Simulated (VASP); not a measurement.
# From one sheet to two: 1T-BiTeI monolayer, part 2 of 5

Aim: relax 1T-BiTeI monolayer, place its levels against the vacuum, then find how two sheets stack and bind.

VASP 6.6.1, plane waves and PAW; the level of theory is named at each step.

So far. Step 2 (Relaxing the monolayer): The run ended after 10 ionic steps, 0.020 eV below its first step, once forces and stress met EDIFFG = -0.015.

### 3. A second relaxation

Level of this step: PBE with D3(BJ); plane waves and PAW (Bi, Te, I) (VASP).

The plane waves were chosen for the start cell, so the relaxation is repeated from its end.

File INCAR:

```
SYSTEM = BiTeI
PREC = Normal
ENCUT = 350
EDIFF = 1E-06
NELM = 120
ISMEAR = 0
SIGMA = 0.03
LREAL = .FALSE.
ALGO = Normal
GGA = PE
IVDW = 12
NBANDS = 15
LORBIT = 11
LWAVE = .FALSE.
LCHARG = .FALSE.
KPAR = 4
IBRION = 2
NSW = 30
ISIF = 3
EDIFFG = -0.015
POTIM = 0.4
IDIPOL = 3
LDIPOL = .TRUE.
DIPOL = 0.5 0.5 0.5
LATTICE_CONSTRAINTS = .TRUE. .TRUE. .FALSE.
```

File POSCAR:

```
BiTeI
1.0
    4.3368914681      0.0000000000      0.0000000000
   -2.1684457341      3.7558581848      0.0000000000
    0.0000000000      0.0000000000     22.0000000000
Bi Te I
1 1 1
Direct
    0.0000000000      0.0000000000      0.4947886926
    0.3333333333      0.6666666667      0.4157840049
    0.6666666667      0.3333333333      0.5894273024
```

File KPOINTS:

```
Automatic mesh
0
Gamma
9 9 1
0 0 0
```

The projector-augmented-wave data sets are Bi, Te and I (PBE family, release 64).

The run is started by

```console
mpirun -np 4 vasp_std
```

Output:

```text
[... set-up lines as in an earlier step ...]
 entering main loop
       N       E                     dE             d eps       ncg     rms          rms(c)
DAV:   1     0.105866002279E+03    0.10587E+03   -0.42934E+03   360   0.601E+02
DAV:   2     0.229705980811E+01   -0.10357E+03   -0.98293E+02   605   0.120E+02
DAV:   3    -0.946852390085E+01   -0.11766E+02   -0.11692E+02   416   0.498E+01
DAV:   4    -0.984557369213E+01   -0.37705E+00   -0.37683E+00   534   0.108E+01
DAV:   5    -0.985288706360E+01   -0.73134E-02   -0.73133E-02   532   0.165E+00    0.534E+00
DAV:   6    -0.963069611878E+01    0.22219E+00   -0.30728E-01   507   0.342E+00    0.368E+00
DAV:   7    -0.963849012149E+01   -0.77940E-02   -0.24000E-01   472   0.307E+00    0.106E+00
DAV:   8    -0.963342389754E+01    0.50662E-02   -0.98324E-02   451   0.204E+00    0.657E-01
DAV:   9    -0.963213146783E+01    0.12924E-02   -0.82180E-03   437   0.547E-01    0.422E-01
DAV:  10    -0.963209754555E+01    0.33922E-04   -0.23297E-03   437   0.263E-01    0.122E-01
DAV:  11    -0.963208375368E+01    0.13792E-04   -0.42511E-04   480   0.120E-01    0.568E-02
DAV:  12    -0.963209731738E+01   -0.13564E-04   -0.67984E-05   458   0.523E-02    0.322E-02
DAV:  13    -0.963211902862E+01   -0.21711E-04   -0.12437E-05   525   0.208E-02    0.869E-03
DAV:  14    -0.963213282675E+01   -0.13798E-04   -0.36047E-06   472   0.110E-02    0.637E-03
DAV:  15    -0.963214426233E+01   -0.11436E-04   -0.62466E-07   321   0.367E-03    0.207E-03
DAV:  16    -0.963215837068E+01   -0.14108E-04   -0.45447E-07   349   0.286E-03    0.186E-03
DAV:  17    -0.963217279952E+01   -0.14429E-04   -0.45035E-07   349   0.275E-03    0.253E-03
DAV:  18    -0.963217864052E+01   -0.58410E-05   -0.39716E-07   349   0.210E-03    0.124E-03
DAV:  19    -0.963217897836E+01   -0.33784E-06   -0.23634E-08   376   0.690E-04
   1 F= -.10459709E+02 E0= -.10459709E+02  d E =-.104597E+02
 curvature:   0.00 expect dE= 0.000E+00 dE for cont linesearch  0.000E+00
 trial: gam= 0.00000 g(F)=  0.386E-06 g(S)=  0.202E-05 ort = 0.000E+00 (trialstep = 0.100E+01)
 search vector abs. value=  0.241E-05
 reached required accuracy - stopping structural energy minimisation
```

It took 8.2 s on 4 MPI ranks of AMD EPYC 7R43, shared host; peak memory 0.81 GiB.

OUTCAR, selected parts (step 3):

```text
  LATTYP: Found a hexagonal cell.
 ALAT       =     4.3368914681
 C/A-ratio  =     5.0727577948

The static configuration has the point symmetry C_3v.

 Found     12 irreducible k-points:

   ENCUT  =  350.0 eV  25.72 Ry    5.07 a.u.   6.62  6.62 33.56*2*pi/ulx,y,z

   NELECT =      18.0000    total number of electrons

 dipolmoment           0.000000      0.000000      0.031958 electrons x Angstroem

 E-fermi :  -2.6069

 k-point     1 :       0.0000    0.0000    0.0000
  band No.  band energies     occupation
    ...
      5      -3.7535      2.00000
      6      -3.7535      2.00000
      7      -3.2019      2.00000
      8      -3.1032      2.00000
      9      -3.1032      2.00000
     10      -1.1107      0.00000
     11      -0.4498      0.00000
     12      -0.4498      0.00000
     13       2.2749      0.00000
     14       2.6755      0.00000
    ...

 k-point     2 :       0.1111    0.0000    0.0000
  band No.  band energies     occupation
    ...
      5      -4.2615      2.00000
      6      -3.9693      2.00000
      7      -3.6385      2.00000
      8      -3.1233      2.00000
      9      -2.7751      2.00000
     10      -0.7853      0.00000
     11      -0.2801      0.00000
     12      -0.2628      0.00000
     13       2.4475      0.00000
     14       2.7866      0.00000
    ...

 Edisp (eV)   -0.82753

  Total      -0.00886    -0.00886    -0.02077     0.00000     0.00000     0.00000
  in kB      -0.03963    -0.03963    -0.09288     0.00000     0.00000     0.00000
  external pressure =       -0.06 kB  Pullay stress =        0.00 kB

  energy-cutoff  :      350.00
  volume of cell :      358.35
      direct lattice vectors                 reciprocal lattice vectors
     4.336891468  0.000000000  0.000000000     0.230579900  0.133125367  0.000000000
    -2.168445734  3.755858185  0.000000000     0.000000000  0.266250734  0.000000000
     0.000000000  0.000000000 22.000000000     0.000000000  0.000000000  0.045454545

 POSITION                                       TOTAL-FORCE (eV/Angst)
 -----------------------------------------------------------------------------------
      0.00000      0.00000     10.88535        -0.000000     -0.000000     -0.000189
     -0.00000      2.50391      9.14725         0.000000      0.000000      0.002326
      2.16845      1.25195     12.96740         0.000000      0.000000     -0.002137
 -----------------------------------------------------------------------------------
    total drift:                               -0.000000      0.000000     -0.000360

  FREE ENERGIE OF THE ION-ELECTRON SYSTEM (eV)
  ---------------------------------------------------
  free  energy   TOTEN  =       -10.4597091211 eV

  energy  without entropy=      -10.4597091211  energy(sigma->0) =      -10.45970912

 vacuum level on the upper side and lower side of the slab         2.992         2.613

 total charge
# of ion       s       p       d       tot
------------------------------------------
    1        1.823   1.540   0.134   3.497
    2        1.393   1.950   0.018   3.361
    3        1.518   2.753   0.012   4.283
--------------------------------------------------
tot          4.734   6.242   0.164  11.140

[... 4 parts as in an earlier step ...]

[... 7 further parts left out ...]
```

Little changed from the start: no atom moved by 0.005 Å and no cell edge by 0.1 %.

This step gave:

```
electronic cycles : 19
Fermi energy      : -2.607 eV
dipole moment     : 0, 0, 0.03196 e·Å
```

The start already met the threshold, so nothing moved.

### 4. Vacuum level and density of states

A static run writes the electrostatic potential without exchange and correlation (LVHAR), which is flat in the vacuum and gives the level to count from. The dipole correction cancels the field that unlike faces would set up across the vacuum.

File INCAR:

```
SYSTEM = BiTeI
PREC = Normal
ENCUT = 350
EDIFF = 1E-06
NELM = 120
ISMEAR = 0
SIGMA = 0.03
LREAL = .FALSE.
ALGO = Fast
GGA = PE
IVDW = 12
NBANDS = 15
LORBIT = 11
LWAVE = .FALSE.
LCHARG = .TRUE.
IDIPOL = 3
LDIPOL = .TRUE.
DIPOL = 0.5 0.5 0.5
LVHAR = .TRUE.
LVACPOTAV = .TRUE.
NEDOS = 1500
LELF = .TRUE.
```

POSCAR is that of step 3.

KPOINTS is that of step 3.

File KPOINTS_OPT:

```
Line mode
14
Line-mode
Reciprocal
  0.00000000   0.00000000   0.00000000 GAMMA
  0.50000000   0.00000000   0.00000000 M

  0.50000000   0.00000000   0.00000000 M
  0.33333333   0.33333333   0.00000000 K

  0.33333333   0.33333333   0.00000000 K
  0.00000000   0.00000000   0.00000000 GAMMA
```

The run is started by

```console
mpirun -np 4 vasp_std
```

Output:

```text
[banner, memory and clock lines left out]
running    4 mpi-ranks, on    1 nodes
 distrk:  each k-point on    4 cores,    1 groups
 distr:  one band on    1 cores,    4 groups

 POSCAR found type information on POSCAR BiTeI
 POSCAR found :  3 types and       3 ions
 LDA part: xc-table for (Slater+PW92), standard interpolation
|                                                                             |
|           W    W    AA    RRRRR   N    N  II  N    N   GGGG   !!!           |
|           W    W   A  A   R    R  NN   N  II  NN   N  G    G  !!!           |
|           W    W  A    A  R    R  N N  N  II  N N  N  G       !!!           |
|           W WW W  AAAAAA  RRRRR   N  N N  II  N  N N  G  GGG   !            |
|           WW  WW  A    A  R   R   N   NN  II  N   NN  G    G                |
|           W    W  A    A  R    R  N    N  II  N    N   GGGG   !!!           |
|                                                                             |
|     The number of bands has been changed from the values supplied in        |
|     The orbitals not found in the WAVECAR file will be initialized with     |
|     random numbers, which is usually adequate. For correlated               |
|     calculations, however, you should redo the groundstate calculation.     |
|     I found NBANDS = 15. Now, NBANDS = 16.                                  |
|                                                                             |

 POSCAR, INCAR and KPOINTS ok, starting setup
 FFT: planning ... GRIDC
 FFT: planning ... GRID_SOFT
 FFT: planning ... GRID
 WAVECAR not read
 entering main loop
       N       E                     dE             d eps       ncg     rms          rms(c)
DAV:   1     0.102698576801E+03    0.10270E+03   -0.42156E+03   384   0.556E+02
DAV:   2     0.243281444438E+01   -0.10027E+03   -0.94444E+02   592   0.112E+02
DAV:   3    -0.944216549711E+01   -0.11875E+02   -0.11809E+02   448   0.477E+01
DAV:   4    -0.984821721129E+01   -0.40605E+00   -0.40590E+00   568   0.106E+01
DAV:   5    -0.985287524328E+01   -0.46580E-02   -0.46580E-02   568   0.131E+00    0.535E+00
RMM:   6    -0.963596763831E+01    0.21691E+00   -0.30231E-01   435   0.194E+00    0.347E+00
RMM:   7    -0.964484195314E+01   -0.88743E-02   -0.12621E-01   471   0.143E+00    0.932E-01
RMM:   8    -0.963582411833E+01    0.90178E-02   -0.21560E-02   456   0.675E-01    0.342E-01
RMM:   9    -0.963207251195E+01    0.37516E-02   -0.44403E-03   466   0.342E-01    0.163E-01
RMM:  10    -0.963211499406E+01   -0.42482E-04   -0.69250E-04   515   0.148E-01    0.530E-02
RMM:  11    -0.963211210775E+01    0.28863E-05   -0.13275E-04   495   0.685E-02    0.212E-02
RMM:  12    -0.963212531445E+01   -0.13207E-04   -0.26995E-05   524   0.323E-02    0.129E-02
RMM:  13    -0.963214066725E+01   -0.15353E-04   -0.83381E-06   482   0.172E-02    0.515E-03
RMM:  14    -0.963214297032E+01   -0.23031E-05   -0.20850E-06   384   0.899E-03    0.364E-03
RMM:  15    -0.963215945797E+01   -0.16488E-04   -0.11391E-06   370   0.553E-03    0.222E-03
RMM:  16    -0.963217164636E+01   -0.12188E-04   -0.13099E-06   384   0.439E-03    0.353E-03
RMM:  17    -0.963217793179E+01   -0.62854E-05   -0.38633E-07   383   0.268E-03    0.928E-04
RMM:  18    -0.963218025213E+01   -0.23203E-05   -0.13771E-07   326   0.175E-03    0.105E-03
RMM:  19    -0.963218203562E+01   -0.17835E-05   -0.91018E-08   289   0.141E-03    0.796E-04
RMM:  20    -0.963218240438E+01   -0.36875E-06   -0.39358E-09   222   0.104E-03
|                                                                             |
|           W    W    AA    RRRRR   N    N  II  N    N   GGGG   !!!           |
|           W    W   A  A   R    R  NN   N  II  NN   N  G    G  !!!           |
|           W    W  A    A  R    R  N N  N  II  N N  N  G       !!!           |
|           W WW W  AAAAAA  RRRRR   N  N N  II  N  N N  G  GGG   !            |
|           WW  WW  A    A  R   R   N   NN  II  N   NN  G    G                |
|           W    W  A    A  R    R  N    N  II  N    N   GGGG   !!!           |
|                                                                             |
|     Did not find any points to average over, which means that no vacuum     |
|     field-free region was found. Please increase the size of  your cell     |
|     in the dimension of the dipole correction to obtain accurate            |
|     workfunction values.                                                    |
|                                                                             |

   1 F= -.10459713E+02 E0= -.10459713E+02  d E =-.291547E-11
 Start KPOINTS_OPT (optional k-point list driver)
k-point batch [1-12\42]
       N       E                     dE             ncg
DAV:   1    -0.210600618116E+03   -0.19281E+04      384
DAV:   2    -0.139761811359E+04   -0.11870E+04      632
DAV:   3    -0.154520171589E+04   -0.14758E+03      432
DAV:   4    -0.155009591550E+04   -0.48942E+01      576
DAV:   5    -0.155016462676E+04   -0.68711E-01      592
DAV:   6    -0.155016581122E+04   -0.11845E-02      608
DAV:   7    -0.155016583923E+04   -0.28012E-04      616
DAV:   8    -0.155016583967E+04   -0.43979E-06      440
[...]
k-point batch [37-42\42]
       N       E                     dE             ncg
DAV:   1     0.180800841357E+04   -0.41061E+03      192
DAV:   2     0.123179278961E+04   -0.57622E+03      336
DAV:   3     0.116798764950E+04   -0.63805E+02      256
DAV:   4     0.116635875394E+04   -0.16289E+01      288
DAV:   5     0.116632901690E+04   -0.29737E-01      288
DAV:   6     0.116632852496E+04   -0.49194E-03      288
DAV:   7     0.116632851295E+04   -0.12019E-04      312
DAV:   8     0.116632851272E+04   -0.22782E-06      232
```

Elapsed: 16 s, on 4 MPI ranks; peak memory 0.56 GiB; 62 s of CPU time.

From OUTCAR (step 4):

```text
The static configuration has the point symmetry C_3v.

 Found     12 irreducible k-points:

   k-points           NKPTS =     12   k-points in BZ     NKDIM =     12   number of bands    NBANDS=     16

   NELECT =      18.0000    total number of electrons

 dipolmoment           0.000000      0.000000      0.032066 electrons x Angstroem

 E-fermi :  -2.6113

 k-point     1 :       0.0000    0.0000    0.0000
  band No.  band energies     occupation
    ...
      5      -3.7532      2.00000
      6      -3.7532      2.00000
      7      -3.2016      2.00000
      8      -3.1029      2.00000
      9      -3.1029      2.00000
     10      -1.1104      0.00000
     11      -0.4495      0.00000
     12      -0.4495      0.00000
     13       2.2854      0.00000
     14       2.6767      0.00000
    ...

 k-point     2 :       0.1111    0.0000    0.0000
  band No.  band energies     occupation
    ...
      5      -4.2612      2.00000
      6      -3.9690      2.00000
      7      -3.6382      2.00000
      8      -3.1230      2.00000
      9      -2.7748      2.00000
     10      -0.7851      0.00000
     11      -0.2799      0.00000
     12      -0.2625      0.00000
     13       2.4599      0.00000
     14       2.7871      0.00000
    ...

 Edisp (eV)   -0.82753

  Total      -0.00903    -0.00903    -0.02072     0.00000     0.00000     0.00000
  in kB      -0.04037    -0.04037    -0.09264     0.00000     0.00000     0.00000
  external pressure =       -0.06 kB  Pullay stress =        0.00 kB

 POSITION                                       TOTAL-FORCE (eV/Angst)
 -----------------------------------------------------------------------------------
      0.00000      0.00000     10.88535        -0.000000      0.000000     -0.000190
     -0.00000      2.50391      9.14725         0.000000     -0.000000      0.002261
      2.16845      1.25195     12.96740        -0.000000      0.000000     -0.002071
 -----------------------------------------------------------------------------------
    total drift:                               -0.000000      0.000000     -0.000274

  FREE ENERGIE OF THE ION-ELECTRON SYSTEM (eV)
  ---------------------------------------------------
  free  energy   TOTEN  =       -10.4597125471 eV

  energy  without entropy=      -10.4597125471  energy(sigma->0) =      -10.45971255

 vacuum level on the upper side and lower side of the slab         3.177         2.821

[... 8 parts as in an earlier step ...]

[... 5 further parts left out ...]
```

Numbers from this step:

| Item | Value |
| --- | --- |
| electronic cycles | 20 |
| Fermi energy | -2.611 eV |
| least gap on mesh and path | 1.623 eV |
| least direct gap on mesh and path | 1.988 eV |
| dipole moment | 0, 0, 0.03207 e·Å |
| vacuum levels | 3.177, 2.821 eV |
| ionisation potentials of the upper and lower face | 5.911, 5.555 eV |
| electron affinities of the upper and lower face | 4.287, 3.931 eV |

Electronic bands along the path, in eV, zero at the valence-band top; v1 is the highest filled band, c1 the lowest empty one:

```
          point     v4     v3     v2     v1    c1    c2    c3    c4
              Γ  -1.02  -0.47  -0.37  -0.37  1.62  2.28  2.28  5.02
0.46 of the way  -1.68  -1.20  -0.51  -0.25  2.14  2.85  3.18  5.35
              M  -2.24  -1.42  -0.82  -0.74  2.32  3.16  3.19  4.82
0.54 of the way  -2.60  -1.26  -1.16  -0.52  2.82  3.11  3.36  5.50
              K  -3.05  -1.27  -1.13  -0.60  2.80  3.28  3.67  6.79
0.54 of the way  -1.75  -1.08  -0.91  -0.10  2.41  2.86  3.21  5.50
              Γ  -1.02  -0.47  -0.37  -0.37  1.62  2.28  2.28  5.02
```

Of the projections kept (Bi, Te, I), the largest for each band there; the rest of the weight can lie on other orbitals:

```
point       v4       v3       v2       v1       c1       c2       c3       c4
    Γ   I 0.58  Te 0.64  Te 0.52  Te 0.52  Bi 0.68  Bi 0.67  Bi 0.67  Te 0.53
    M  Bi 0.46   I 0.50  Te 0.47   I 0.57  Bi 0.60  Bi 0.59  Bi 0.54  Bi 0.53
    K   I 0.42   I 0.65  Te 0.45   I 0.45  Bi 0.55  Bi 0.54  Bi 0.61  Te 0.53
    Γ   I 0.58  Te 0.64  Te 0.52  Te 0.52  Bi 0.68  Bi 0.67  Bi 0.67  Te 0.53
```

Zero at the Fermi level. Table of planar average of the electrostatic potential by height:

```
height (Å)  planar average of the electrostatic potential (eV)
       0.0                                                5.61
       0.5                                                5.43
       1.0                                                5.43
       1.5                                                5.43
       2.0                                                5.43
       2.5                                                5.43
       3.0                                                5.43
       3.5                                                5.43
       4.0                                                5.43
       4.5                                                5.43
       5.0                                                5.43
       5.5                                                5.43
       6.0                                                5.43
       6.5                                                5.40
       7.0                                                5.32
       7.5                                                4.98
       8.0                                                3.66
       8.5                                               -2.39
       9.0                                               -9.71
       9.5                                               -8.56
      10.0                                               -4.08
      10.5                                               -7.23
      11.0                                               -8.46
      11.5                                               -4.16
      12.0                                             -0.0201
      12.5                                               -6.23
      13.0                                               -9.87
      13.5                                               -4.17
      14.0                                                3.55
      14.5                                                5.27
      15.0                                                5.67
      15.5                                                5.76
      16.0                                                5.78
      16.5                                                5.79
      17.0                                                5.79
      17.5                                                5.79
      18.0                                                5.79
      18.5                                                5.79
      19.0                                                5.79
      19.5                                                5.79
      20.0                                                5.79
      20.5                                                5.79
      21.0                                                5.79
      21.5                                                5.79
```

Density of states in the PAW spheres, an atom over height of the layer and energy from the Fermi level.

Ten even steps from '0' (0.00 states/eV) to '9' (1.31 states/eV), each cell a mean:
```
000
100
424
839
629
427
134
244
255
133
232
121
000
000
000
000
000
000
000
000
000
000
```
Columns: height of the layer (Å) from 9.1 to 13 (not evenly spaced); rows upwards: energy from the Fermi level (eV) from -7.9 to 0.5.

ELF in the ca plane at fractional y = 0.000, with atoms of Bi within 0.2 Å of it. It is the smooth field of the valence electrons, not physical close to the nuclei.

Ten even steps from '0' (0.00) to '9' (0.95), each cell a mean:
```
00000000000000125899998410000000000000000000
00000000000011224799996211110000000000000000
00000000001234444567753234442100000000000000
00000000013467766443322567765310000000000000
00000000124678877531114788886421000000000000
00000000124678877531014788887521000000000000
20000000023577776532113678876420000000000000
00000000002345655555532356654210000000000000
00000000000122334688984222221000000000000000
00000000000000125899997310000000000000000000
00000000000000025899998510000000000000000100
```
Columns run along c (16.0 Å, from fractional 0.18 to 0.91 of the cell), rows up along a (4.3 Å). Atoms in or near the plane, at fractional coordinates: Bi at (0.49, 0.00).

(Continued in part 3 of 5.)

[Lines on the potential files, build, host, timing and source positions are cut from VASP's logs without a mark.]

[Logs are printed without paths, hosts, clocks, repeated set-up lines and the standing remarks that a program may print on its own settings, such as how far it seeks lower states.]

[Hosts, paths, dates, database ids (printed as entryN), source tags and the programs' standing remarks are cut or masked in the printed files.]

[Runs that stopped without an error message from VASP are left out.]

[In band tables of VASP the shares of atoms and orbitals are scaled to a sum of 1 inside the atoms' spheres.]

[VASP counts the dipole in electrons times Å, so a positive number points the physical dipole along −c.]
